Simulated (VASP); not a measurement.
Here is the system:

```xyz
3
Lattice="0.0000 2.1641 2.1641 2.1641 0.0000 2.1641 2.1641 2.1641 0.0000" Properties=species:S:1:pos:R:3 pbc="T T T"
Be     1.0820     1.0820     1.0820
Be     3.2461     3.2461     3.2461
C      0.0000     0.0000     0.0000
```

These are r2SCAN meta-GGA, VASP's PBE PAW potentials (set 64) (plane waves; VASP 6.6.1) values and carry that method's errors. Settings: 520 eV cut-off, 9×9×9 Γ-centred mesh, Gaussian smearing of 0.050 eV, potentials Be C.

**Question.** What does the run give for the energy per atom (σ→0)?

**Answer.** 
```
Quantity                       Result
---------------------  --------------
energy per atom (σ→0)  -6.490 eV/atom
```

The absolute energy has meaning only against runs of the same code, potentials and settings.

The compound is Be2C in the antifluorite structure. It was relaxed first.
